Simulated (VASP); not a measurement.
VASP runs on Ca (fcc) share one base input (PBE GGA, plane waves, VASP's PBE PAW potentials (set 64)) and change the settings named in each case.

File KPOINTS:
```
Automatic
0
Gamma
  10 10 10
0 0 0
```

INCAR:
```
! general
SYSTEM = Ca
PREC   = Accurate
ENCUT  = 400
LREAL  = .False.   ! projection in real space or not
LASPH  = .True.   ! aspherical one-centre terms

! electronic loop
EDIFF  = 1E-6   ! SCF stop (eV)
NELM   = 100   ! most electronic steps
ALGO   = Normal

! smearing
ISMEAR = 1   ! Methfessel-Paxton
SIGMA  = 0.1   ! width (eV)

! functional
GGA    = PE   ! PBE

! ions
ISIF   = 2

! output
LWAVE  = .False.
LCHARG = .False.
```

File POSCAR:
```
Ca
1
    0.0000000000     2.8199560000     2.7420570000
    2.7970460000     0.0000000000     2.7420570000
    2.7970460000     2.8199560000     0.0000000000
Ca
1
Direct
  0.0000000000   0.0000000000   0.0000000000
```

POTCAR, in this order: Ca_sv (PBE.64 set). Program: vasp_std.

```
change                      E(σ→0) (eV/atom)  −TS (eV)
--------------------------  ----------------  --------
base run                             -1.9305    0.0004
SIGMA = 0.3                          -1.9308   -0.0015
ISMEAR = -1, SIGMA = 0.2             -1.9303   -0.1605
ISMEAR = -1, SIGMA = 0.01            -1.9306   -0.0003
ISMEAR = -1                          -1.9309   -0.0399
ISMEAR = -1, SIGMA = 0.02            -1.9305   -0.0015
ISMEAR = 0, SIGMA = 0.02             -1.9306   -0.0002
ISMEAR = -5, SIGMA removed           -1.9303    0.0000
ISMEAR = -4, SIGMA removed                 ?    0.0000
```

Problem. Some entries are withheld; supply them.

Solution. 
- ISMEAR = -4, SIGMA removed, E(σ→0) (eV/atom): -1.9165

Left out are runs that ran out of time, are held back, or changed the cell or the kind of run, fixed moments of cells without a moment, rows past the twelfth, gaps on odd meshes, pressures of charged cells and columns that move by less than the noise.

The compound is Ca in the fcc structure. The cell was not relaxed at this level, it is distorted from the ideal structure.
